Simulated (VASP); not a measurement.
Band gaps of BeTe (zinc blende) from VASP (PAW), without and with spin-orbit coupling. Semilocal levels are at their own relaxed cell, hybrids and mBJ at PBE's; 0.00 means no gap at that level. Unless said otherwise, spin-orbit coupling is left out, though it shifts the bands of the heavy elements here.

The cell of the PBEsol run:

```xyz
2
Lattice="0.0000 2.8062 2.8062 2.8062 0.0000 2.8062 2.8062 2.8062 0.0000" Properties=species:S:1:pos:R:3 pbc="T T T"
Be     0.0000     0.0000     0.0000
Te     1.4031     1.4031     1.4031
```

```csv
level,gap without SOC (eV),gap with SOC (eV),shift (eV)
PBEsol,1.83,…,…
r2SCAN,2.37,…,…
```

Complete the blanks.

- PBEsol, gap with SOC (eV): 1.53
- PBEsol, shift (eV): -0.30
- r2SCAN, gap with SOC (eV): 2.08
- r2SCAN, shift (eV): -0.29

Only levels that ran to the end are used. Left out are those held back, those with too coarse a band path, GW runs whose mesh misses a band edge, hybrids' fits of cells that aren't cubic and levels without matching references; a question may draw on a part of the rest.

The compound is BeTe in the zinc blende structure.
